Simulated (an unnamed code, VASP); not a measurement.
# Cross-check of ZrAl27 (S9(221) boundary in fcc Al with Zr (substitutional)) between VASP and the unnamed code

Aim: how closely do two programs agree when they are given the same cell, functional and k mesh? Of the first pair: The structure shown is the start of the unnamed-code relaxation below; VASP solves that cell, so the two are compared at the walk's first step.

Calculated with the unnamed code; plane waves, with VASP 6.6.1 beside it; PBE.

## 1. The structure

The cell holds 28 atoms: 27 Al and 1 Zr. Its edges and angles: a = 2.862 Å, b = 8.587 Å, c = 29.891 Å, α = 90.0°, β = 90.0°, γ = 90.0°. It derives from Al. As first built, before any earlier steps moved the atoms or strained the cell (in the runner's words): plane [2, 2, 1]; removed 2; opened 0. Vacuum lies along c.

## 2. The unnamed code: relaxation, PBE

The unnamed code runs on its PAW soft_1 files.

The two programs are compared at the cell with which this relaxation starts, whose forces are those of its first step.

input.yaml

```yaml
crystal:
  lattice:
    - [2.862347037, 0.0, 0.0]
    - [0.0, 8.5870411111, 0.0]
    - [0.0, 0.0, 29.8905266676]
  atoms:
    - { symbol: Al, position: [1.0, 0.6666666667, 0.1672770793] }
    - { symbol: Al, position: [0.5, 0.9444444445, 0.1898481659] }
    - { symbol: Al, position: [0.0, 0.2222222223, 0.2124192526] }
    - { symbol: Al, position: [0.5, 0.5, 0.2349903392] }
    - { symbol: Al, position: [0.0, 0.7777777778, 0.2575614258] }
    - { symbol: Al, position: [0.5, 0.0555555556, 0.2801325124] }
    - { symbol: Al, position: [1.0, 0.3333333334, 0.3027035991] }
    - { symbol: Al, position: [0.5, 0.6111111111, 0.3252746857] }
    - { symbol: Al, position: [0.0, 0.8888888889, 0.3478457723] }
    - { symbol: Al, position: [0.5, 0.1666666667, 0.3704168589] }
    - { symbol: Al, position: [0.0, 0.4444444445, 0.3929879456] }
    - { symbol: Al, position: [0.5, 0.7222222222, 0.4155590322] }
    - { symbol: Zr, position: [0.0, 0.0, 0.4381301188] }
    - { symbol: Al, position: [0.0, 0.4444444445, 0.4832722921] }
    - { symbol: Al, position: [0.5, 0.1666666667, 0.5058433787] }
    - { symbol: Al, position: [0.0, 0.8888888889, 0.5284144653] }
    - { symbol: Al, position: [0.5, 0.6111111111, 0.5509855519] }
    - { symbol: Al, position: [1.0, 0.3333333334, 0.5735566386] }
    - { symbol: Al, position: [0.5, 0.0555555556, 0.5961277252] }
    - { symbol: Al, position: [0.0, 0.7777777778, 0.6186988118] }
    - { symbol: Al, position: [0.5, 0.5, 0.6412698984] }
    - { symbol: Al, position: [0.0, 0.2222222223, 0.6638409851] }
    - { symbol: Al, position: [0.5, 0.9444444445, 0.6864120717] }
    - { symbol: Al, position: [1.0, 0.6666666667, 0.7089831583] }
    - { symbol: Al, position: [0.5, 0.3888888889, 0.731554245] }
    - { symbol: Al, position: [0.0, 0.1111111112, 0.7541253316] }
    - { symbol: Al, position: [0.5, 0.8333333334, 0.7766964182] }
    - { symbol: Al, position: [0.0, 0.5555555556, 0.7992675048] }
kpoints:
  mp_grid: { grid: [8, 3, 1] }
hamiltonian:
  xc: pbe
  pseudopotentials: { kind: paw, paw: { folder: soft_1 } }
scf:
  occupations: { method: fermi_dirac, width: 0.1 }
relax:
  f_tol: 0.03
  max_steps: 80
  constraints: [{ sites: [0, 1, 2, 3, 4] }]
```

Launch:

```
> dft run input.yaml --threads 4 --pin off --max-ram 15360MiB --backend cpu --events-out ev --progress --plain --runs-dir out
```

Numbers of over 12 decimals in the logs are rounded to 6 here.

The log of the run:

```text
Engine: dft, aarch64-unknown-linux-gnu
Pseudopotentials: kind: paw
Pseudopotential: Al, paw, valence charge 3, recommended cutoff 420 eV (normal), soft_1/Al.paw
Pseudopotential: Zr, paw, valence charge 12, recommended cutoff 420 eV (normal), soft_1/Zr.paw
Functional definition: PBE
  parameter kappa = 0.804
  parameter beta = 0.066725
  exchange = pbe_x(kappa = kappa, mu = beta*pi^2/3)
  correlation = pbe_c(beta = beta)
Crystal: 28 atoms, lattice volume = 734.682 Å³
Basis set: ecut = 420 eV, 14359 PW (Γ), exchange–correlation on 40×120×400 points (8 copies of the dense FFT grid, shifted against one another)
Bands: 75, of which v1, the nominal top of the filled ones, is band 47 counted from 1 (46 counted from 0)
Symmetry: 2 space group operations
Space group: Pm (ITA 6), of the structure as read, at distance tolerance 9.0e-5 Å
k-points: 10 of 24 (time reversal used)
Non-local potential: Al, projectors of the file, l = 0: 2, l = 1: 2, l = 2: 1
Non-local potential: Zr, projectors of the file, l = 0: 3, l = 1: 2, l = 2: 2, l = 3: 1
PAW form: soft (Blöchl's): semilocal exchange-correlation on the pseudo side does not see the compensation charge
PAW one-centre angular grid: Al, 110 points (default); XC on 64 Gauss nodes
PAW one-centre angular grid: Zr, 590 points (default); XC on 64 Gauss nodes
Initial density: superposition of atomic densities (neutral atoms: chi_scale 0, normalization atom)
Initial wavefunctions: pseudopotential atomic-orbital guess
Functional: x = pbe(κ = 0.804, μ = 0.219515), c = pbe(β = 0.066725)
SCF iter   1: F=—  HF=-18698.112889 eV  |F-HF|=—  |Δ(HF+E_count)|=         —  Δρ=2.65e-2  dr2=9.44e1  ethr=3.10e-3  ⟨swp⟩=9.5  Hψ=4524  notcnv=0  defer=10
preconditioner: auto → LDOS  [metal: Δε(μ)=0.049 eV  Ē_g=6.387 eV  σ=0.100 eV  W_gap=0.12  n_scr=78 (ndim 8)  ℏωp=12.6 eV  f_vac=0.249  D(μ)=11.79/eV (n_scr^D=64)  β→1.0]
SCF iter   2: F=—  HF=-18693.902207 eV  |F-HF|=—  |Δ(HF+E_count)|=    4.21e0  Δρ=1.31e-2  dr2=1.56e1  ethr=3.10e-3  ⟨swp⟩=6.5  Hψ=2203  notcnv=0  defer=55
SCF iter   3: F=—  HF=-18693.264398 eV  |F-HF|=—  |Δ(HF+E_count)|=   6.38e-1  Δρ=2.85e-3  dr2=4.43e-1  ethr=3.10e-3  ⟨swp⟩=5.8  Hψ=1723  notcnv=0  defer=48
SCF iter   4: F=—  HF=-18693.227317 eV  |F-HF|=—  |Δ(HF+E_count)|=   3.71e-2  Δρ=6.57e-4  dr2=6.22e-3  ethr=4.76e-4  ⟨swp⟩=2.7  Hψ=1168  notcnv=0  defer=48
SCF iter   5: F=—  HF=-18693.227594 eV  |F-HF|=—  |Δ(HF+E_count)|=   2.77e-4  Δρ=2.12e-4  dr2=1.85e-3  ethr=6.69e-6  ⟨swp⟩=2.2  Hψ=1276  notcnv=0  defer=48
SCF iter   6: F=—  HF=-18693.227624 eV  |F-HF|=—  |Δ(HF+E_count)|=   3.01e-5  Δρ=6.41e-5  dr2=1.24e-4  ethr=1.99e-6  ⟨swp⟩=2.3  Hψ=985  notcnv=0  defer=48
SCF iter   7: F=-18693.227632 eV  HF=-18693.227634 eV  |F-HF|=2.13e-6  |Δ(HF+E_count)|=   1.05e-5  Δρ=1.68e-5  dr2=6.37e-6  ethr=2.42e-8  ⟨swp⟩=3.5  Hψ=2964  notcnv=0
SCF 1 converged in 7 iterations: F = -18693.227632 eV  dr2 = 6.37e-6
  greatest PAW one-centre occupation: 0.997 electrons in one spin orbital (limit 2), on the Zr atom at site 12 (counted from 0), in its partial waves of l = 0
relax step   1: F+E_penalty+E_count = -18693.22763203 eV  Δ(F+E_penalty+E_count) = +0.000e0 eV  max|allowed force component| = 4.768e-1 eV/Å  Δτ_max = 0.0000 Å  (7 SCF iters, dr2 threshold 2.25e-5 eV, accepted)
[...]
relax step   2: F+E_penalty+E_count = -18693.36361501 eV  Δ(F+E_penalty+E_count) = -1.360e-1 eV  max|allowed force component| = 3.090e-1 eV/Å  Δτ_max = 0.1938 Å  (6 SCF iters, dr2 threshold 1.42e-5 eV, accepted)
[...]
relax step   5: F+E_penalty+E_count = -18693.44466822 eV  Δ(F+E_penalty+E_count) = -5.842e-3 eV  max|allowed force component| = 2.809e-2 eV/Å  Δτ_max = 0.0836 Å  (6 SCF iters, accepted)
[...]
relax step   6: F+E_penalty+E_count = -18693.44636735 eV  Δ(F+E_penalty+E_count) = -1.699e-3 eV  max|allowed force component| = 1.240e-2 eV/Å  Δτ_max = 0.0414 Å  (6 SCF iters, accepted)
[...]
relax step   7: F+E_penalty+E_count = -18693.44717095 eV  Δ(F+E_penalty+E_count) = -8.036e-4 eV  max|allowed force component| = 9.469e-3 eV/Å  Δτ_max = 0.0397 Å  (6 SCF iters, accepted)
[...]
relax step   8: F+E_penalty+E_count = -18693.44788698 eV  Δ(F+E_penalty+E_count) = -7.160e-4 eV  max|allowed force component| = 1.238e-2 eV/Å  Δτ_max = 0.0423 Å  (6 SCF iters, accepted)
SCF converged after 6 iterations
Free energy (F): -18693.447887 eV
Harris-Foulkes:  -18693.447887 eV  (|F-HF|=4.95e-9)
Internal energy: -18693.035744 eV  (E = F + TS)
E sigma→0 (E₀):  -18693.241815 eV
Entropy (-TS):   -0.412143 eV (-14.719 meV/atom)
Fermi energy:    3.801519 eV
--- Per-component energies (eV) ---
  E_band       = -247.787237
  E_kinetic    = 907.251180
  E_local      = -22571.288355  (includes V_loc(G=0)·N_el)
  E_nonlocal   = 348.260781
  E_hartree    = 11106.666719
  E_xc         = -1161.838988
  E_vxc        = -956.313107  (∫ρ·V_xc dr)
  E_paw        = -15638.003270  (= ΣΔE_a)
  E_vpaw       = -189.028710  (= ΣTr[D̂ρ^β])
  E_aug_tail   = -0.000082  (compensation charges beyond the density's cutoff)
  E_ewald      = 8315.916271
  E_smearing   = -0.412143  (= −TS)
  E_closure    = -0.000000  (closes the sum)
  Σ components = -18693.447887   (vs F -18693.447887, Δ=0.00e0)
--- Forces (eV/Å), atoms counted from 1 ---
  atom   1  Al     0.00000000     0.08752149     0.16564242
  atom   2  Al     0.00000000    -0.01417662     0.02295890
  atom   3  Al     0.00000000     0.00155897     0.03820261
  atom   4  Al     0.00000000    -0.04721620    -0.23288926
  atom   5  Al     0.00000000    -0.03143887    -0.00161025
  atom   6  Al     0.00000000     0.00115975    -0.00337847
  atom   7  Al     0.00000000     0.00036526     0.00045961
  atom   8  Al     0.00000000     0.00330874     0.00645770
  atom   9  Al     0.00000000    -0.00246136     0.00616799
  atom  10  Al     0.00000000    -0.00611248     0.00315861
  atom  11  Al     0.00000000    -0.00373409     0.00074337
  atom  12  Al     0.00000000    -0.00781853    -0.01238468
  atom  13  Zr     0.00000000     0.00064238    -0.00090932
  atom  14  Al     0.00000000     0.01067155     0.00646318
  atom  15  Al     0.00000000     0.00327872    -0.00391218
  atom  16  Al     0.00000000    -0.00024429    -0.00570341
  atom  17  Al     0.00000000     0.00200284     0.00287873
  atom  18  Al     0.00000000    -0.00146337    -0.00103987
  atom  19  Al     0.00000000     0.00548697     0.00385039
  atom  20  Al     0.00000000     0.00119978     0.00168067
  atom  21  Al     0.00000000    -0.00621110     0.00417787
  atom  22  Al     0.00000000     0.00640091     0.00041313
  atom  23  Al     0.00000000    -0.00191865    -0.00170321
  atom  24  Al     0.00000000     0.00040366     0.00070660
  atom  25  Al     0.00000000    -0.00356740    -0.00198047
  atom  26  Al     0.00000000     0.00060140     0.00073883
  atom  27  Al     0.00000000     0.00017073    -0.00115684
  atom  28  Al     0.00000000     0.00155986     0.00193494
  max |Σ_I F_I| component: 3.24e-5 eV/Å
--- Relaxed structure (8 steps of the walk, 8 accepted, 0 SCFs on fresh bases) ---
  F+E_penalty+E_count = -18693.44788698 eV   max|allowed force component| = 1.238e-2 eV/Å
  atoms:
    - { symbol: Al, position: [1.0, 0.666667, 0.1672770793] }
    - { symbol: Al, position: [0.5, 0.944444, 0.1898481659] }
    - { symbol: Al, position: [0.0, 0.222222, 0.2124192526] }
    - { symbol: Al, position: [0.5, 0.500000, 0.2349903392] }
    - { symbol: Al, position: [0.0, 0.777778, 0.2575614258] }
    - { symbol: Al, position: [0.5, 0.053479, 0.279617] }
    - { symbol: Al, position: [1.0, 0.338785, 0.300866] }
    - { symbol: Al, position: [0.5, 0.616719, 0.324931] }
    - { symbol: Al, position: [0.0, 0.885393, 0.348483] }
    - { symbol: Al, position: [0.5, 0.179273, 0.365583] }
    - { symbol: Al, position: [0.0, 0.454487, 0.391445] }
    - { symbol: Al, position: [0.5, 0.723978, 0.430691] }
    - { symbol: Zr, position: [0.0, 0.027202, 0.437397] }
    - { symbol: Al, position: [0.0, 0.481337, 0.482407] }
    - { symbol: Al, position: [0.5, 0.203789, 0.505578] }
    - { symbol: Al, position: [0.0, 0.909508, 0.527640] }
    - { symbol: Al, position: [0.5, 0.640705, 0.549017] }
    - { symbol: Al, position: [1.0, 0.367540, 0.572353] }
    - { symbol: Al, position: [0.5, 0.086963, 0.594487] }
    - { symbol: Al, position: [0.0, 0.805354, 0.616993] }
    - { symbol: Al, position: [0.5, 0.528126, 0.639555] }
    - { symbol: Al, position: [0.0, 0.252334, 0.660728] }
    - { symbol: Al, position: [0.5, 0.970837, 0.682621] }
    - { symbol: Al, position: [1.0, 0.695592, 0.705173] }
    - { symbol: Al, position: [0.5, 0.413365, 0.732239] }
    - { symbol: Al, position: [0.0, 0.139868, 0.749961] }
    - { symbol: Al, position: [0.5, 0.871879, 0.772795] }
    - { symbol: Al, position: [0.0, 0.602275, 0.793384] }
```

Run time: 94 s. Hardware: 4 threads of Arm Neoverse V1, shared host; peak memory 1.5 GiB.

In the SCF lines HF is the Harris–Foulkes energy and dr2 the Hartree energy of the density residual, in eV; the loop may stop once dr2 is under the threshold and the program's other checks hold. Hψ counts applications of the Hamiltonian.

(Continued in part 2 of 3.)

[Lines on the potential files, build, host, timing and source positions are cut from VASP's logs without a mark.]

[Logs are printed without paths, hosts, clocks, repeated set-up lines and the standing remarks that a program may print on its own settings, such as how far it seeks lower states.]

[Hosts, paths, dates, database ids (printed as entryN), source tags and the programs' standing remarks are cut or masked in the printed files.]

[VASP runs that did not converge can be left out without a line of their own.]
